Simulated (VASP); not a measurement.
A 63-atom supercell of MgO (rock salt) holds O vacancy in charge state +0. Its atoms are relaxed twice in PBE, with the total moment held at 0 and at 2 μB, and the energies are then computed in HSE06 at these fixed structures. The numbers are results of HSE06 screened hybrid, VASP's PBE PAW potentials (set 64) (plane waves; VASP), not measurements. Settings: PREC = Normal, LREAL = Auto, ISYM = 0, EDIFF = 1E-5, 400 eV cut-off, 1×1×1 Γ-centred mesh, Gaussian smearing of 0.050 eV, potentials Mg O.

The supercell is sampled at Γ alone, which is coarse: total energies, pressure and levels can be off, energies of defects by several tenths of an eV.

**Question.** Which spin state lies lower, and by how much?

**Answer.** The state with 0 μB lies lower, by 2.72 eV.

The cell is a supercell with a defect, built from MgO (rock salt). The cell's shape comes from a PBE relaxation.
